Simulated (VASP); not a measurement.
**YSb (distorted rocksalt): a PBEsol single-point calculation in VASP**

INCAR

```
LWAVE = .FALSE.
ENCUT = 520
LCHARG = .FALSE.
LASPH = .TRUE.
ISMEAR = -1
ISIF = 2
NBANDS = 15
PREC = Accurate
NSW = 0
EDIFF = 1E-7
IBRION = -1
NELM = 120
SIGMA = 0.02
LREAL = .FALSE.
GGA = PS
```

KPOINTS

```
KPOINTS created by Atomic Simulation Environment
0
Gamma
6 6 6
0 0 0
```

POSCAR

```
Y  Sb
 1.0000000000000000
     0.0379000000000000    3.0688000000000000    3.1707000000000001
     3.1865999999999999    0.0518000000000000    3.1568000000000001
     3.1276000000000002    2.9958000000000000    0.1109000000000000
 Y   Sb
   1   1
Cartesian
  0.1913854900000000  0.1839242200000000  0.0655069200000000
  2.8570085600000001  2.9954663600000000  2.9852532300000001
```

VASP ran with the recommended PBE PAW datasets (16 valence electrons in the cell).

OSZICAR

```
N       E                     dE             d eps       ncg     rms          rms(c)
DAV:   1     0.512753709300E+02    0.51275E+02   -0.68555E+03  3360   0.944E+02
DAV:   2    -0.992697618844E+01   -0.61202E+02   -0.57322E+02  4516   0.196E+02
DAV:   3    -0.135001616470E+02   -0.35732E+01   -0.35278E+01  5422   0.335E+01
DAV:   4    -0.135766111324E+02   -0.76449E-01   -0.76397E-01  4226   0.527E+00
DAV:   5    -0.135785700735E+02   -0.19589E-02   -0.19589E-02  5059   0.719E-01    0.297E+01
DAV:   6    -0.128575561301E+02    0.72101E+00   -0.89103E-01  3983   0.567E+00    0.201E+01
DAV:   7    -0.128163622408E+02    0.41194E-01   -0.64253E-01  4719   0.481E+00    0.311E+00
DAV:   8    -0.127861911528E+02    0.30171E-01   -0.18031E-01  3675   0.277E+00    0.623E-01
DAV:   9    -0.127844360996E+02    0.17551E-02   -0.10147E-02  3794   0.739E-01    0.241E-01
DAV:  10    -0.127844407471E+02   -0.46475E-05   -0.55736E-04  4697   0.162E-01    0.254E-01
DAV:  11    -0.127844412567E+02   -0.50965E-06   -0.11951E-04  3906   0.984E-02    0.558E-02
DAV:  12    -0.127844392933E+02    0.19634E-05   -0.58837E-06  4074   0.188E-02    0.204E-02
DAV:  13    -0.127844388849E+02    0.40837E-06   -0.31618E-06  5178   0.104E-02    0.345E-03
DAV:  14    -0.127844387880E+02    0.96889E-07   -0.29502E-07  3836   0.412E-03
   1 F= -.12784439E+02 E0= -.12784439E+02  d E =-.298281E-11
```

From OUTCAR

```
k-points           NKPTS =    112   k-points in BZ     NKDIM =    112   number of bands    NBANDS=     15

   NELECT =      16.0000    total number of electrons

   dimension x,y,z NGX =    36 NGY =   36 NGZ =   32
   dimension x,y,z NGXF=    72 NGYF=   72 NGZF=   64

  energy-cutoff  :      520.00
  volume of cell :       58.61
      direct lattice vectors                 reciprocal lattice vectors
     0.037900000  3.068800000  3.170700000    -0.161255445  0.162422743  0.160112488
     3.186600000  0.051800000  3.156800000     0.156257373 -0.169122206  0.161819180
     3.127600000  2.995800000  0.110900000     0.162483002  0.170344354 -0.166812016

 k-points in reciprocal lattice and weights: KPOINTS created by Atomic Simulation Env
   0.00000000  0.00000000  0.00000000       0.005
   0.16666667  0.00000000 -0.00000000       0.009
   0.33333333 -0.00000000 -0.00000000       0.009
   0.50000000  0.00000000 -0.00000000       0.005
  -0.00000000  0.16666667 -0.00000000       0.009
   0.16666667  0.16666667 -0.00000000       0.009
   0.33333333  0.16666667 -0.00000000       0.009
   0.50000000  0.16666667 -0.00000000       0.009
   ...

 E-fermi :   5.1073

 k-point     1 :       0.0000    0.0000    0.0000
  band No.  band energies     occupation
      1     -37.5661      2.00000
      2     -17.6510      2.00000
      3     -17.5958      2.00000
      4     -17.5807      2.00000
      5      -4.8389      2.00000
      6       4.2124      2.00000
      7       4.3501      2.00000
      8       4.4765      2.00000
      9       6.1411      0.00000
     10       6.7867      0.00000
     11       8.1490      0.00000
     12       8.3522      0.00000
     13       8.7909      0.00000
     14       8.9002      0.00000
     15      11.1562      0.00000

 k-point     2 :       0.1667    0.0000   -0.0000
  band No.  band energies     occupation
      1     -37.5643      2.00000
      2     -17.6781      2.00000
      3     -17.6064      2.00000
      4     -17.5840      2.00000
      5      -4.5503      2.00000
      6       3.1129      2.00000
      7       4.2976      2.00000
      8       4.6457      2.00000
      9       5.8418      0.00000
     10       6.5587      0.00000
     11       7.2870      0.00000
     12       9.3805      0.00000
     13       9.7378      0.00000
     14      10.4137      0.00000
     15      11.9736      0.00000

 k-point     3 :       0.3333   -0.0000   -0.0000
  band No.  band energies     occupation
      1     -37.5606      2.00000
      2     -17.7416      2.00000
      3     -17.6174      2.00000
      4     -17.5904      2.00000
      5      -3.8581      2.00000
      6       1.6322      2.00000
      7       3.8733      2.00000
      8       4.1848      2.00000
      9       6.1449      0.00000
     10       7.0453      0.00000
     11       7.5031      0.00000
     12       9.3908      0.00000
     13      10.5408      0.00000
     14      11.2548      0.00000
     15      12.8383      0.00000

 k-point     4 :       0.5000    0.0000   -0.0000
  band No.  band energies     occupation
      1     -37.5587      2.00000
      2     -17.7744      2.00000
      3     -17.6213      2.00000
      4     -17.5935      2.00000
      5      -3.4082      2.00000
      6       0.8938      2.00000
      7       3.6527      2.00000
      8       3.8947      2.00000
      9       6.9589      0.00000
     10       7.7345      0.00000
     11       7.8989      0.00000
     12       8.0147      0.00000
     13       9.9785      0.00000
     14      10.9369      0.00000
     15      13.7040      0.00000

 k-point     5 :      -0.0000    0.1667   -0.0000
  band No.  band energies     occupation
      1     -37.5643      2.00000
      2     -17.6703      2.00000
      3     -17.6065      2.00000
      4     -17.5902      2.00000
      5      -4.5531      2.00000
      6       3.1586      2.00000
      7       4.1422      2.00000
      8       4.5284      2.00000
      9       6.2180      0.00000
     10       6.4755      0.00000
     11       7.1551      0.00000
     12       9.3895      0.00000
     13       9.7044      0.00000
     14      10.5892      0.00000
     15      11.9976      0.00000

 k-point     6 :       0.1667    0.1667   -0.0000
  band No.  band energies     occupation
      1     -37.5639      2.00000
      2     -17.6633      2.00000
      3     -17.6192      2.00000
      4     -17.5927      2.00000
      5      -4.4993      2.00000
      6       3.1029      2.00000
      7       3.9882      2.00000
      8       4.3065      2.00000
      9       6.1773      0.00000
     10       6.6509      0.00000
     11       7.8815      0.00000
     12       8.8956      0.00000
     13       9.1962      0.00000
     14      11.4373      0.00000
     15      12.3232      0.00000

 k-point     7 :       0.3333    0.1667   -0.0000
  band No.  band energies     occupation
      1     -37.5609      2.00000
      2     -17.7099      2.00000
      3     -17.6292      2.00000
      4     -17.6006      2.00000
      5      -4.0062      2.00000
      6       2.1141      2.00000
      7       3.5188      2.00000
      8       4.4062      2.00000
      9       5.7953      0.00000
     10       7.0444      0.00000
     11       7.9412      0.00000
     12       9.5655      0.00000
     13       9.9663      0.00000
     14      11.1325      0.00000
     15      12.5604      0.00000

 k-point     8 :       0.5000    0.1667   -0.0000
  band No.  band energies     occupation
      1     -37.5583      2.00000
      2     -17.7561      2.00000
      3     -17.6327      2.00000
      4     -17.6067      2.00000
      5      -3.4739      2.00000
      6       1.3149      2.00000
      7       3.2388      2.00000
      8       4.0492      2.00000
      9       6.2031      0.00000
     10       7.7730      0.00000
     11       8.0755      0.00000
     12       8.5914      0.00000
     13      10.2023      0.00000
     14      10.7642      0.00000
     15      12.9335      0.00000

 k-point     9 :      -0.3333    0.1667    0.0000
  band No.  band energies     occupation
      1     -37.5587      2.00000
      2     -17.7552      2.00000
      3     -17.6284      2.00000
      4     -17.6039      2.00000
      5      -3.5545      2.00000
      6       1.4948      2.00000
      7       3.2878      2.00000
      8       3.8650      2.00000
      9       6.7703      0.00000
     10       7.5388      0.00000
     11       7.7002      0.00000
     12       8.6215      0.00000
     13       9.6508      0.00000
     14      11.7911      0.00000
     15      12.5719      0.00000

 k-point    10 :      -0.1667    0.1667    0.0000
  band No.  band energies     occupation
      1     -37.5617      2.00000
      2     -17.7130      2.00000
      3     -17.6138      2.00000
      4     -17.5968      2.00000
      5      -4.1327      2.00000
      6       2.4300      2.00000
      7       3.6726      2.00000
      8       4.2276      2.00000
      9       6.1627      0.00000
     10       6.8314      0.00000
     11       7.7174      0.00000
     12       8.9596      0.00000
     13      10.0152      0.00000
     14      11.5766      0.00000
     15      12.5928      0.00000

 k-point    11 :      -0.0000    0.3333    0.0000
  band No.  band energies     occupation
      1     -37.5606      2.00000
      2     -17.7239      2.00000
      3     -17.6277      2.00000
      4     -17.5931      2.00000
      5      -3.8686      2.00000
      6       1.6753      2.00000
      7       3.5913      2.00000
      8       4.0553      2.00000
      9       6.4849      0.00000
     10       7.1133      0.00000
     11       7.3723      0.00000
     12       9.6648      0.00000
     13      10.7553      0.00000
     14      11.1433      0.00000
     15      12.7379      0.00000

 k-point    12 :       0.1667    0.3333   -0.0000
  band No.  band energies     occupation
      1     -37.5609      2.00000
      2     -17.6910      2.00000
      3     -17.6453      2.00000
      4     -17.6003      2.00000
      5      -4.0098      2.00000
      6       2.0890      2.00000
      7       3.4629      2.00000
      8       4.2215      2.00000
      9       5.8971      0.00000
     10       7.3515      0.00000
     11       7.7950      0.00000
     12       9.7183      0.00000
     13      10.0135      0.00000
     14      11.2680      0.00000
     15      12.1966      0.00000

 k-point    13 :       0.3333    0.3333   -0.0000
  band No.  band energies     occupation
      1     -37.5594      2.00000
      2     -17.6946      2.00000
      3     -17.6603      2.00000
      4     -17.6129      2.00000
      5      -3.8735      2.00000
      6       2.1364      2.00000
      7       3.3314      2.00000
      8       4.1326      2.00000
      9       6.1549      0.00000
     10       7.2775      0.00000
     11       8.4064      0.00000
     12       8.9971      0.00000
     13       9.2650      0.00000
     14       9.9765      0.00000
     15      13.8414      0.00000

 ...

  Total        5.0433986      1.8529129      0.9523471     -1.3695228     -0.9410840     -1.4884552
  in kB      137.8644407     50.6505291     26.0330013    -37.4367581    -25.7251159    -40.6878504
  external PRESSURE =      71.5159904 kB  Pullay stress =       0.0000000 kB

 POSITION                                       TOTAL-FORCE (eV/Angst)
 -----------------------------------------------------------------------------------
      0.19139      0.18392      0.06551        -2.816679     -1.170351     -1.023620
      2.85701      2.99547      2.98525         2.816679      1.170351      1.023620
 -----------------------------------------------------------------------------------
    total drift:                                0.000076      0.000172      0.000116

  FREE ENERGIE OF THE ION-ELECTRON SYSTEM (eV)
  ---------------------------------------------------
  free  energy   TOTEN  =       -12.7844387880 eV

  energy  without entropy=      -12.7844387880  energy(sigma->0) =      -12.78443879
```

* gap between bands v and c on the k mesh: 0.91 eV
* least direct gap on the k mesh: 1.06 eV
* pressure: 7.2 GPa
* largest force: 3.22 eV/Å

Band v is the last that the valence electrons fill when counted band by band, and c is the next.
